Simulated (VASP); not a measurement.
# Co3C (Pm-3m) in VASP: relaxation of cell and atoms with r2SCAN

Aim: the relaxation of cell and atoms of Co3C with r2SCAN.

All numbers are computed with VASP 6.6.1; they aren't measurements. Logs are shortened: lines on timing, memory, paths and dates and some standing lists are left out, and cuts for length are marked.

**1. The cell of the first run**

The structure is cubic, space group Pm-3m (No. 221). Conventional cell: a = 3.310 Å, b = 3.310 Å, c = 3.310 Å, α = 90.00°, β = 90.00°, γ = 90.00°. Within 3.1 Å of Co (site symmetry 4/mmm) lie 8 Co at 2.34 Å and 4 C at 2.34 Å. C (site symmetry m-3m) has 12 Co at 2.34 Å within 3.1 Å.

**2. Relaxation of cell and atoms, r2SCAN, collinear spin, ferromagnetic start**

The input, POSCAR:

```
Co3C
1.0
    3.3104553910      0.0000000000      0.0000000000
    0.0000000000      3.3104553910      0.0000000000
    0.0000000000      0.0000000000      3.3104553910
Co C
3 1
Direct
    0.0000000000      0.5000000000      0.5000000000
    0.5000000000      0.0000000000      0.5000000000
    0.5000000000      0.5000000000      0.0000000000
    0.0000000000      0.0000000000      0.0000000000
```

The input, INCAR.step1:

```
PREC = Accurate
ENCUT = 880
ISMEAR = 0
SIGMA = 0.1
LREAL = F
LASPH = T
NELM = 300
ISPIN = 2
MAGMOM = 2.15 2.15 2.15 0
LMAXMIX = 4
GGA = PE
ALGO = All
EDIFF = 1E-5
LWAVE = T
LCHARG = F
GGA_COMPAT = F
IBRION = 2
ISIF = 3
EDIFFG = -0.005
NELMIN = 4
NSW = 100
ISEARCH = 1
KPAR = 4
```

The input, INCAR.step2:

```
PREC = Accurate
ENCUT = 880
EDIFF = 1E-7
ISMEAR = 0
SIGMA = 0.1
LREAL = F
LASPH = T
NELM = 300
ALGO = All
ISIF = 3
LWAVE = F
LCHARG = F
ISPIN = 2
MAGMOM = 2.15 2.15 2.15 0
LORBIT = 11
LMAXMIX = 4
METAGGA = R2SCAN
LMIXTAU = T
IBRION = 2
NSW = 90
EDIFFG = -0.04
ISTART = 1
GGA_COMPAT = F
NELMIN = 4
ISEARCH = 1
KPAR = 4
```

The input, KPOINTS:

```
regular mesh
0
Gamma
  6 6 6
```

Potentials or basis: VASP PAW PBE potentials, release 64 (Co, C).

Run with:

```bash
> cat potpaw_PBE.64/Co/POTCAR potpaw_PBE.64/C/POTCAR > POTCAR
> cp INCAR.step1 INCAR
> mpirun -np 4 vasp_std > vasp.out
> cp INCAR.step2 INCAR
> mpirun -np 4 vasp_std > vasp.out
```

OUTCAR:

```text
PREC = Accurate
   ENCUT = 880
   EDIFF = 1E-7
   ISMEAR = 0
   LREAL = F
   LASPH = T
   NELM = 300
   ISIF = 3
   ISPIN = 2
   LORBIT = 11
   METAGGA = R2SCAN
   IBRION = 2
   NSW = 90
   EDIFFG = -0.04
   ISTART = 1
   NELMIN = 4

 ion  position               nearest neighbor table
   1  0.000  0.500  0.500-   2 2.34   3 2.34   4 2.34   3 2.34   4 2.34   2 2.34   4 2.34   4 2.34
                             2 2.34   3 2.34   3 2.34   2 2.34
   2  0.500  0.000  0.500-   1 2.34   3 2.34   4 2.34   3 2.34   4 2.34   1 2.34   3 2.34   3 2.34
                             1 2.34   4 2.34   4 2.34   1 2.34
   3  0.500  0.500  0.000-   1 2.34   2 2.34   4 2.34   1 2.34   2 2.34   2 2.34   4 2.34   2 2.34
                             1 2.34   4 2.34   1 2.34   4 2.34
   4  0.000  0.000  0.000-   1 2.34   2 2.34   3 2.34   1 2.34   2 2.34   1 2.34   3 2.34   1 2.34
                             2 2.34   3 2.34   2 2.34   3 2.34

  LATTYP: Found a simple cubic cell.
 ALAT       =     3.3104553910

  Lattice vectors:

 A1 = (   3.3104553910,   0.0000000000,   0.0000000000)
 A2 = (   0.0000000000,   3.3104553910,   0.0000000000)
 A3 = (   0.0000000000,   0.0000000000,   3.3104553910)

Analysis of symmetry for initial positions (statically):
=====================================================================
 Subroutine PRICEL returns:
 Original cell was already a primitive cell.

 Routine SETGRP: Setting up the symmetry group for a
 simple cubic supercell.

 Subroutine GETGRP returns: Found 48 space group operations
 (whereof 48 operations were pure point group operations)
 out of a pool of 48 trial point group operations.

The static configuration has the point symmetry O_h .

Analysis of symmetry for dynamics (positions and initial velocities):
=====================================================================
 Subroutine PRICEL returns:
 Original cell was already a primitive cell.

 Routine SETGRP: Setting up the symmetry group for a
 simple cubic supercell.

 Subroutine GETGRP returns: Found 48 space group operations
 (whereof 48 operations were pure point group operations)
 out of a pool of 48 trial point group operations.

The dynamic configuration has the point symmetry O_h .

Analysis of structural, dynamic, and magnetic symmetry:
=====================================================================
 Subroutine PRICEL returns:
 Original cell was already a primitive cell.

 Routine SETGRP: Setting up the symmetry group for a
 simple cubic supercell.

[... 127 lines left out ...]
   LORBIT       =     11    0 simple, 1 ext, 2 COOP (PROOUT), +10 PAW based schemes
   METAGGA = R2SCAN    functional components
   LHFCALC =     F    Hartree Fock is set to
   AEXX    =    0.0000 exact exchange contribution
   IVDW    =     0    specifies the selected vdW correction
   LEPSILON=     F    determine dielectric tensor
   LRPA    =     F    only Hartree local field effects (RPA)
 conjugate gradient relaxation of ions
 spin polarized calculation
 Gauss-broadening in eV      SIGMA  =   0.10
  energy-cutoff  :      880.00
  volume of cell :       36.28
 maximum number of plane-waves:      2176
   NGX = 17   NGY = 17   NGZ = 17

--------------------------------------- Ionic step        1  -------------------------------------------

 number of electron      31.0000011 magnetization       5.7975215

 Free energy of the ion-electron system (eV)
  ---------------------------------------------------
  ext. energy  EPLUGINS =         0.00000000
  ---------------------------------------------------
  free energy    TOTEN  =       -45.97715606 eV

  energy without entropy =      -45.95918892  energy(sigma->0) =      -45.96817249

------------------------ aborting loop because EDIFF is reached ----------------------------------------

  FORCE on cell =-STRESS in cart. coord.  units (eV):
  Direction    XX          YY          ZZ          XY          YZ          ZX
  --------------------------------------------------------------------------------------
  -------------------------------------------------------------------------------------
  Total        3.9202932      3.9202932      3.9202932     -0.0000000     -0.0000000      0.0000000
  in kB      173.1274417    173.1274417    173.1274417     -0.0000000     -0.0000000      0.0000000
  external PRESSURE =     173.1274417 kB  Pullay stress =       0.0000000 kB
[... 25 lines left out ...]
--------------------------------------- Ionic step        2  -------------------------------------------

 number of electron      31.0000021 magnetization       6.1102709

 E-fermi :   9.7379     XC(G=0): -14.0183

 val. band max:        9.7022998720   @ k =   0.5000   0.3333   0.0000
 cond. band min:       9.7534110857   @ k =   0.5000   0.0000   0.0000
 fundamental gap:      0.0511112137
 Fermi energy:         9.7379297480

 spin component 1

 k-point     1 :       0.0000    0.0000    0.0000
  band No.  band energies     occupation
      1      -3.6856      1.00000
      2       2.3444      1.00000
      3       4.3870      1.00000
      4       4.3870      1.00000
      5       4.3870      1.00000
      6       4.8243      1.00000
[... 1029 lines left out ...]
--------------------------------------- Ionic step        3  -------------------------------------------

 number of electron      30.9999988 magnetization       6.0338847

 Free energy of the ion-electron system (eV)
  ---------------------------------------------------
  ext. energy  EPLUGINS =         0.00000000
  ---------------------------------------------------
  free energy    TOTEN  =       -46.12149621 eV

  energy without entropy =      -46.10794220  energy(sigma->0) =      -46.11471920

 E-fermi :  10.6899     XC(G=0): -14.4381

 val. band max:       10.6749850238   @ k =   0.3333   0.3333   0.1667
 cond. band min:      10.6945568229   @ k =   0.3333   0.1667   0.1667
 fundamental gap:      0.0195717991
 Fermi energy:        10.6898782518

 spin component 1

 k-point     1 :       0.0000    0.0000    0.0000
  band No.  band energies     occupation
      1      -3.3200      1.00000
      2       2.8964      1.00000
      3       5.0428      1.00000
      4       5.0428      1.00000
      5       5.0428      1.00000
      6       5.4622      1.00000
[... 1023 lines left out ...]
  FREE ENERGIE OF THE ION-ELECTRON SYSTEM (eV)
  ---------------------------------------------------
  free  energy   TOTEN  =       -46.1214962066 eV

  energy  without entropy=      -46.1079422077  energy(sigma->0) =      -46.11471921

 reached required accuracy - stopping structural energy minimisation

 total charge

# of ion       s       p       d       tot
------------------------------------------
    1        0.467   0.559   7.278   8.304
    2        0.467   0.559   7.278   8.304
    3        0.467   0.559   7.278   8.304
    4        0.865   1.290   0.000   2.156
--------------------------------------------------
tot          2.267   2.968  21.833  27.068

 magnetization (x)

# of ion       s       p       d       tot
------------------------------------------
    1        0.013  -0.007   2.000   2.005
    2        0.013  -0.007   2.000   2.005
    3        0.013  -0.007   2.000   2.005
    4        0.057   0.000   0.000   0.057
--------------------------------------------------
tot          0.095  -0.021   5.999   6.072
```

OUTCAR.step1:

```text
PREC = Accurate
   ENCUT = 880
   ISMEAR = 0
   LREAL = F
   LASPH = T
   NELM = 300
   ISPIN = 2
   GGA = PE
   EDIFF = 1E-5
   IBRION = 2
   ISIF = 3
   EDIFFG = -0.005
   NELMIN = 4
[... 311 lines left out ...]
      6       7.0508      1.00000
[... 489 lines left out ...]
     21      18.0558      0.00000
     22      18.0558      0.00000
 Fermi energy:        11.0588783217

 spin component 2

 k-point     1 :       0.0000    0.0000    0.0000
  band No.  band energies     occupation
      1      -2.3228      1.00000
      2       4.9099      1.00000
      3       7.2820      1.00000
      4       7.2820      1.00000
      5       7.2820      1.00000
      6       7.3295      1.00000
[... 520 lines left out ...]
  FREE ENERGIE OF THE ION-ELECTRON SYSTEM (eV)
  ---------------------------------------------------
  free  energy   TOTEN  =       -26.6625085673 eV

  energy  without entropy=      -26.6313745964  energy(sigma->0) =      -26.64694158

 reached required accuracy - stopping structural energy minimisation
```

It took 8.1 min on 4 MPI ranks of Intel Xeon 6975P-C (Granite Rapids), shared host; peak memory 0.3 GiB.

What came out:

- Free energy: -46.1215 eV
- Relaxed volume: 9.77 Å³/atom
- Relaxed cell: a = 3.393 Å, b = 3.393 Å, c = 3.393 Å, α = 90.00°, β = 90.00°, γ = 90.00°
- Space group after relaxing (to 0.1 Å): Pm-3m (No. 221)
- Energy gained by relaxing: 36.1 meV/atom
- Ionic steps: 3
- Pressure after relaxing: -0.2 GPa
- Net moment: 6.03 μB per cell
- Site moments: Co +2.00; C +0.06 μB
- Valence electrons inside the program's atomic spheres: Co 8.30; C 2.16

The path:
```csv
step,energy change (eV),largest force (eV/Å),pressure (GPa),volume (Å³)
1,0.0000,0.0000,17.31,36.28
2,-0.0364,0.0000,-12.33,41.67
3,-0.1443,0.0000,-0.18,39.07
```

Final structure:
```
Co C
1.0
     3.39326    0.00000    0.00000
     0.00000    3.39326    0.00000
     0.00000    0.00000    3.39326
Co C
3 1
Direct
  0.00000 0.50000 0.50000
  0.50000 0.00000 0.50000
  0.50000 0.50000 0.00000
  0.00000 0.00000 0.00000
```

Caveat: the PAW data sets were made with another functional, which shifts forces and pressure a little.
